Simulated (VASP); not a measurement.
Consider the following.

```
FePt
1.0
    2.72747     0.00000     0.00000
    0.00000     2.79409     0.00000
    0.00000     0.00000     3.67695
Fe Pt
1 1
Direct
  0.00000   0.00000   0.00000
  0.52826   0.50000   0.50000
```
Starting moments (μB, in the order of the record's atoms Fe Pt): 3.0 0.0.

The numbers are results of PBE GGA, VASP's PBE PAW potentials (set 64) (plane waves; VASP), not measurements. Run with 400 eV cut-off, 12×12×9 Γ-centred mesh, first-order Methfessel-Paxton smearing of 0.10 eV, potentials Fe Pt.

Give the force on each atom (eV/Å).

```json
[
 {"atom": "Fe1", "Fx": "0.320", "Fy": "0.000", "Fz": "0.000"},
 {"atom": "Pt2", "Fx": "-0.320", "Fy": "0.000", "Fz": "0.000"}
]
```

Give the stress tensor in GPa (positive for a compressed cell).

```
 1.65   0.00   0.00
 0.00  -4.18   0.00
 0.00   0.00   3.15
```
The pressure is its mean diagonal, 0.20 GPa.

The compound is FePt in the L1_0 structure. The cell was not relaxed at this level, atoms are displaced from their ideal sites.
